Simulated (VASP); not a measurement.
These are LDA (Ceperley-Alder, Perdew-Zunger), VASP's LDA PAW potentials (set 64) (plane waves; VASP) values and carry that method's errors.

VASP input:

**POSCAR**
```
Si3N4
1
    7.9204640000     0.0000000000     0.0000000000
   -3.9602320000     6.8593230000     0.0000000000
    0.0000000000     0.0000000000     5.7407790000
Si N
12 16
Direct
  0.0818400000   0.5695900000   0.1964000000
  0.4304100000   0.5122500000   0.1964000000
  0.4877500000   0.9181600000   0.1964000000
  0.5695900000   0.0818400000   0.6964000000
  0.5122500000   0.4304100000   0.6964000000
  0.9181600000   0.4877500000   0.6964000000
  0.9137700000   0.1671900000   0.9884800000
  0.8328100000   0.7465800000   0.9884800000
  0.2534200000   0.0862300000   0.9884800000
  0.1671900000   0.9137700000   0.4884800000
  0.7465800000   0.8328100000   0.4884800000
  0.0862300000   0.2534200000   0.4884800000
  0.3444500000   0.3900000000   0.4690700000
  0.6100000000   0.9544500000   0.4690700000
  0.0455500000   0.6555500000   0.4690700000
  0.3900000000   0.3444500000   0.9690700000
  0.9544500000   0.6100000000   0.9690700000
  0.6555500000   0.0455500000   0.9690700000
  0.0000000000   0.0000000000   0.9890100000
  0.0000000000   0.0000000000   0.4890100000
  0.9963800000   0.3147300000   0.7348500000
  0.6852700000   0.6816500000   0.7348500000
  0.3183500000   0.0036200000   0.7348500000
  0.3147300000   0.9963800000   0.2348500000
  0.6816500000   0.6852700000   0.2348500000
  0.0036200000   0.3183500000   0.2348500000
  0.6666670000   0.3333330000   0.6407500000
  0.3333330000   0.6666670000   0.1407500000
```

INCAR:
```
ALGO = Normal
EDIFF = 1E-6
EDIFFG = -0.01
ENCUT = 320
IBRION = 2
ISIF = 3
ISMEAR = 0
LASPH = .TRUE.
LCHARG = .FALSE.
LREAL = Auto
LWAVE = .FALSE.
NELM = 100
NSW = 50
PREC = Accurate
SIGMA = 0.5
SYSTEM = Si3N4
```

File KPOINTS:
```
Automatic mesh
0
Gamma
2 2 2
0 0 0
```

POTCAR, in this order: Si N (LDA.64 set). Program: vasp_std.

The run wrote:

**OSZICAR**
```
...
DAV:   8    -0.255417563600E+03    0.10511E-06   -0.18674E-06   528   0.529E-03
  10 F= -.25541756E+03 E0= -.25541756E+03  d E =-.122643E-01
       N       E                     dE             d eps       ncg     rms          rms(c)
DAV:   1    -0.255418247718E+03   -0.68401E-03   -0.44281E-01   656   0.255E+00    0.157E-01
DAV:   2    -0.255418546389E+03   -0.29867E-03   -0.72867E-03   752   0.284E-01    0.856E-02
DAV:   3    -0.255418393227E+03    0.15316E-03   -0.42922E-04   760   0.853E-02    0.424E-02
DAV:   4    -0.255418359925E+03    0.33302E-04   -0.13410E-04   776   0.437E-02    0.196E-02
DAV:   5    -0.255418357522E+03    0.24028E-05   -0.19316E-05   800   0.181E-02    0.908E-03
DAV:   6    -0.255418357506E+03    0.15760E-07   -0.27137E-06   528   0.640E-03
  11 F= -.25541836E+03 E0= -.25541836E+03  d E =-.130582E-01
       N       E                     dE             d eps       ncg     rms          rms(c)
DAV:   1    -0.255422941814E+03   -0.45843E-02   -0.78464E-01   632   0.347E+00    0.182E-01
DAV:   2    -0.255423682356E+03   -0.74054E-03   -0.11832E-02   760   0.365E-01    0.105E-01
DAV:   3    -0.255423506776E+03    0.17558E-03   -0.50406E-04   776   0.916E-02    0.597E-02
DAV:   4    -0.255423442018E+03    0.64759E-04   -0.19833E-04   768   0.568E-02    0.164E-02
DAV:   5    -0.255423444122E+03   -0.21049E-05   -0.38555E-05   760   0.234E-02    0.107E-02
DAV:   6    -0.255423443791E+03    0.33175E-06   -0.22603E-06   520   0.604E-03
  12 F= -.25542344E+03 E0= -.25542344E+03  d E =-.508628E-02
       N       E                     dE             d eps       ncg     rms          rms(c)
DAV:   1    -0.255424616215E+03   -0.11721E-02   -0.66511E-01   632   0.320E+00    0.168E-01
DAV:   2    -0.255425245357E+03   -0.62914E-03   -0.10036E-02   760   0.336E-01    0.962E-02
DAV:   3    -0.255425096131E+03    0.14923E-03   -0.42326E-04   776   0.841E-02    0.548E-02
DAV:   4    -0.255425041369E+03    0.54762E-04   -0.16907E-04   768   0.525E-02    0.150E-02
DAV:   5    -0.255425043231E+03   -0.18627E-05   -0.32777E-05   760   0.215E-02    0.993E-03
DAV:   6    -0.255425042941E+03    0.29074E-06   -0.19058E-06   504   0.554E-03
  13 F= -.25542504E+03 E0= -.25542504E+03  d E =-.668543E-02
       N       E                     dE             d eps       ncg     rms          rms(c)
DAV:   1    -0.255427698609E+03   -0.26554E-02   -0.10595E+00   632   0.409E+00    0.285E-01
DAV:   2    -0.255428760781E+03   -0.10622E-02   -0.18577E-02   752   0.466E-01    0.132E-01
DAV:   3    -0.255428393220E+03    0.36756E-03   -0.78612E-04   760   0.119E-01    0.730E-02
DAV:   4    -0.255428279038E+03    0.11418E-03   -0.40182E-04   768   0.797E-02    0.245E-02
DAV:   5    -0.255428280373E+03   -0.13349E-05   -0.69953E-05   776   0.330E-02    0.192E-02
DAV:   6    -0.255428280259E+03    0.11378E-06   -0.56002E-06   696   0.896E-03
  14 F= -.25542828E+03 E0= -.25542828E+03  d E =-.323732E-02
       N       E                     dE             d eps       ncg     rms          rms(c)
DAV:   1    -0.255428304388E+03   -0.24015E-04   -0.95505E-03   660   0.389E-01    0.300E-02
DAV:   2    -0.255428314920E+03   -0.10533E-04   -0.17451E-04   752   0.448E-02    0.125E-02
DAV:   3    -0.255428311460E+03    0.34601E-05   -0.69869E-06   728   0.114E-02    0.688E-03
DAV:   4    -0.255428310492E+03    0.96783E-06   -0.34406E-06   568   0.762E-03
  15 F= -.25542831E+03 E0= -.25542831E+03  d E =-.326755E-02
       N       E                     dE             d eps       ncg     rms          rms(c)
DAV:   1    -0.255428735669E+03   -0.42421E-03   -0.10821E-01   646   0.129E+00    0.964E-02
DAV:   2    -0.255428790150E+03   -0.54480E-04   -0.18577E-03   744   0.151E-01    0.411E-02
DAV:   3    -0.255428745557E+03    0.44592E-04   -0.11783E-04   760   0.485E-02    0.197E-02
DAV:   4    -0.255428738762E+03    0.67952E-05   -0.43984E-05   784   0.251E-02    0.114E-02
DAV:   5    -0.255428738517E+03    0.24493E-06   -0.38695E-06   584   0.792E-03
  16 F= -.25542874E+03 E0= -.25542874E+03  d E =-.428025E-03
       N       E                     dE             d eps       ncg     rms          rms(c)
DAV:   1    -0.255428738550E+03    0.21252E-06   -0.46634E-05   648   0.269E-02    0.366E-03
DAV:   2    -0.255428738587E+03   -0.37660E-07   -0.74187E-07   432   0.316E-03
  17 F= -.25542874E+03 E0= -.25542874E+03  d E =-.428095E-03
       N       E                     dE             d eps       ncg     rms          rms(c)
DAV:   1    -0.255429014166E+03   -0.27562E-03   -0.50556E-02   648   0.791E-01    0.474E-02
DAV:   2    -0.255429047087E+03   -0.32921E-04   -0.70403E-04   736   0.830E-02    0.281E-02
DAV:   3    -0.255429030314E+03    0.16773E-04   -0.40745E-05   760   0.261E-02    0.139E-02
DAV:   4    -0.255429025969E+03    0.43446E-05   -0.16340E-05   808   0.146E-02    0.510E-03
DAV:   5    -0.255429025853E+03    0.11637E-06   -0.14874E-06   536   0.511E-03
  18 F= -.25542903E+03 E0= -.25542903E+03  d E =-.287266E-03
       N       E                     dE             d eps       ncg     rms          rms(c)
DAV:   1    -0.255429120900E+03   -0.94931E-04   -0.60525E-02   648   0.866E-01    0.522E-02
DAV:   2    -0.255429162222E+03   -0.41322E-04   -0.84739E-04   736   0.909E-02    0.304E-02
DAV:   3    -0.255429142433E+03    0.19789E-04   -0.47246E-05   760   0.282E-02    0.151E-02
DAV:   4    -0.255429137223E+03    0.52107E-05   -0.19771E-05   792   0.161E-02    0.558E-03
DAV:   5    -0.255429137090E+03    0.13256E-06   -0.18737E-06   584   0.568E-03
  19 F= -.25542914E+03 E0= -.25542914E+03  d E =-.398503E-03
       N       E                     dE             d eps       ncg     rms          rms(c)
DAV:   1    -0.255429248997E+03   -0.11177E-03   -0.39898E-02   648   0.724E-01    0.419E-02
DAV:   2    -0.255429283171E+03   -0.34173E-04   -0.55745E-04   720   0.735E-02    0.211E-02
DAV:   3    -0.255429272253E+03    0.10917E-04   -0.22438E-05   760   0.196E-02    0.103E-02
DAV:   4    -0.255429269752E+03    0.25012E-05   -0.14076E-05   784   0.142E-02    0.432E-03
DAV:   5    -0.255429269748E+03    0.40709E-08   -0.17677E-06   496   0.546E-03
  20 F= -.25542927E+03 E0= -.25542927E+03  d E =-.132658E-03
       N       E                     dE             d eps       ncg     rms          rms(c)
DAV:   1    -0.255429281700E+03   -0.11948E-04   -0.10038E-02   648   0.363E-01    0.216E-02
DAV:   2    -0.255429290865E+03   -0.91653E-05   -0.14180E-04   720   0.370E-02    0.106E-02
DAV:   3    -0.255429288183E+03    0.26822E-05   -0.54882E-06   696   0.990E-03    0.520E-03
DAV:   4    -0.255429287560E+03    0.62288E-06   -0.36200E-06   656   0.739E-03
  21 F= -.25542929E+03 E0= -.25542929E+03  d E =-.150470E-03
       N       E                     dE             d eps       ncg     rms          rms(c)
DAV:   1    -0.255429334363E+03   -0.46180E-04   -0.35498E-02   640   0.688E-01    0.460E-02
DAV:   2    -0.255429356069E+03   -0.21706E-04   -0.58812E-04   744   0.799E-02    0.261E-02
DAV:   3    -0.255429341978E+03    0.14091E-04   -0.30163E-05   752   0.216E-02    0.125E-02
DAV:   4    -0.255429338608E+03    0.33699E-05   -0.14203E-05   768   0.139E-02    0.420E-03
DAV:   5    -0.255429338518E+03    0.90346E-07   -0.14347E-06   480   0.533E-03
  22 F= -.25542934E+03 E0= -.25542934E+03  d E =-.509577E-04
       N       E                     dE             d eps       ncg     rms          rms(c)
DAV:   1    -0.255429343898E+03   -0.52899E-05   -0.20609E-03   640   0.166E-01    0.105E-02
DAV:   2    -0.255429344836E+03   -0.93746E-06   -0.33292E-05   744   0.191E-02    0.658E-03
DAV:   3    -0.255429343964E+03    0.87217E-06   -0.17288E-06   464   0.539E-03
  23 F= -.25542934E+03 E0= -.25542934E+03  d E =-.564032E-04
```

File OUTCAR:
```
------------------------ aborting loop because EDIFF is reached ----------------------------------------
  FORCE on cell =-STRESS in cart. coord.  units (eV):
  Direction    XX          YY          ZZ          XY          YZ          ZX
  --------------------------------------------------------------------------------------
  Total        0.0136559      0.0136559     -0.0037041      0.0000000      0.0000000      0.0000000
  in kB        0.0794283      0.0794283     -0.0215446      0.0000000      0.0000000      0.0000000
  external PRESSURE =       0.0457707 kB  Pullay stress =       0.0000000 kB
  volume of cell :      275.46
      direct lattice vectors                 reciprocal lattice vectors
     7.593446313  0.000000000 -0.000000000     0.131692509  0.076032706  0.000000000
    -3.796723157  6.576117380  0.000000000     0.000000000  0.152065412  0.000000000
    -0.000000000  0.000000000  5.516275274     0.000000000  0.000000000  0.181281744
 POSITION                                       TOTAL-FORCE (eV/Angst)
 -----------------------------------------------------------------------------------
     -1.54672      3.75544      1.06799         0.008396      0.001523     -0.001611
      1.31777      3.35890      1.06799        -0.005517      0.006510     -0.001611
      0.22894      6.03789      1.06799        -0.002879     -0.008033     -0.001611
      4.02567      0.53823      3.82612        -0.002879      0.008033     -0.001611
      2.25001      2.82068      3.82612         0.008396     -0.001523     -0.001611
      5.11450      3.21722      3.82612        -0.005517     -0.006510     -0.001611
      6.30805      1.11062      5.46660        -0.004223      0.002603     -0.001106
      3.47759      4.90762      5.46660        -0.000143     -0.004959     -0.001106
      1.60453      0.55787      5.46660         0.004366      0.002355     -0.001106
     -2.19220      6.01824      2.70846         0.004366     -0.002355     -0.001106
      2.51133      5.46549      2.70846        -0.004223     -0.002603     -0.001106
     -0.31913      1.66850      2.70846        -0.000143      0.004959     -0.001106
      1.12851      2.55674      2.57329         0.002494     -0.005057      0.000497
      1.01827      6.27507      2.57329         0.003132      0.004688      0.000497
     -2.14678      4.32043      2.57329        -0.005626      0.000368      0.000497
      1.64995      2.25569      5.33142        -0.005626     -0.000368      0.000497
      4.92524      4.01938      5.33142         0.002494      0.005057      0.000497
      4.81499      0.30105      5.33142         0.003132     -0.004688      0.000497
     -0.00000      0.00000      5.47891         0.000000      0.000000      0.001208
     -0.00000      0.00000      2.72077         0.000000      0.000000      0.001208
     -1.20505      2.10087      4.07998        -0.000704     -0.000081      0.001329
      2.57984      4.48208      4.07998         0.000422     -0.000569      0.001329
     -1.37479      6.56929      4.07998         0.000282      0.000650      0.001329
      2.42193      0.00683      1.32184         0.000282     -0.000650      0.001329
      2.59167      4.47525      1.32184        -0.000704      0.000081      0.001329
      6.37657      2.09404      1.32184         0.000422      0.000569      0.001329
      3.79673      2.19204      3.47958         0.000000      0.000000      0.001463
     -0.00000      4.38408      0.72144         0.000000      0.000000      0.001463
 -----------------------------------------------------------------------------------
    total drift:                               -0.000004     -0.000009      0.013012
  FREE ENERGIE OF THE ION-ELECTRON SYSTEM (eV)
  ---------------------------------------------------
  free  energy   TOTEN  =      -255.4293439635 eV

  energy  without entropy=     -255.4293439633  energy(sigma->0) =     -255.42934396

 reached required accuracy - stopping structural energy minimisation
```
(Selected blocks of OUTCAR.)

**CONTCAR**
```
Si3N4
   1.00000000000000
     7.5934463134787338    0.0000000000000000   -0.0000000000000000
    -3.7967231567393669    6.5761173801605581    0.0000000000000000
    -0.0000000000000000    0.0000000000000000    5.5162752743364036
  Si              N
    12    16
Direct
     0.0818454082036212    0.5710727702860090    0.1936062648635305
     0.4289272297147059    0.5107726379187215    0.1936062648635305
     0.4892273620816729    0.9181545917952696    0.1936062648635305
     0.5710727702864032    0.0818454082047301    0.6936062648635305
     0.5107726379176126    0.4289272297139914    0.6936062648635305
     0.9181545917959845    0.4892273620812787    0.6936062648635305
     0.9151667422345517    0.1688873054018824    0.9909949854911113
     0.8311126945983265    0.7462794368327599    0.9909949854911113
     0.2537205631671217    0.0848332577653582    0.9909949854911113
     0.1688873054017636    0.9151667422346419    0.4909949854911111
     0.7462794368326697    0.8311126945981177    0.4909949854911111
     0.0848332577655670    0.2537205631672405    0.4909949854911111
     0.3430124402853148    0.3887916520929740    0.4664897310199424
     0.6112083479071823    0.9542207881920105    0.4664897310199424
     0.0457792118075028    0.6569875597150154    0.4664897310199424
     0.3887916520924874    0.3430124402849846    0.9664897310199423
     0.9542207881923408    0.6112083479070261    0.9664897310199423
     0.6569875597151719    0.0457792118079894    0.9664897310199423
     0.0000000000000000    0.0000000000000000    0.9932267152149395
     0.0000000000000000    0.0000000000000000    0.4932267152149395
     0.0010385679248916    0.3194695174014471    0.7396253229903033
     0.6805304825967456    0.6815690505217817    0.7396253229903033
     0.3184309494783700    0.9989614320767639    0.7396253229903033
     0.3194695174015990    0.0010385679232360    0.2396253229903035
     0.6815690505234374    0.6805304825985529    0.2396253229903035
     0.9989614320749566    0.3184309494782183    0.2396253229903035
     0.6666669999999968    0.3333330000000032    0.6307843716904060
     0.3333330000000032    0.6666669999999968    0.1307843716904059
```

At this cut-off the stress carries a Pulay error, which pulls relaxed volumes low.  Energy and stress use the plane-wave basis of the starting cell.

The structure comes from a computed database's entry for α-Si3N4 (space group P31c). Its cell was scaled before the run, so the starting lattice constants aren't the entry's own and only part of the shrinkage seen here comes from undoing that scaling: the cell ends smaller than the entry's. This run relaxes it. Symmetry was kept, so distortions that lower it aren't found. The k-mesh is coarse (spacing up to 0.57 per Å, 2π included), so the numbers may not be converged in it. The run is one of a series of settings (EDIFFG = -0.01, ENCUT = 320, IBRION = 2, ISIF = 3, NSW = 50, SIGMA = 0.5, KPOINTS 2×2×2 Γ-centred mesh against the base run), some of them coarse on purpose.
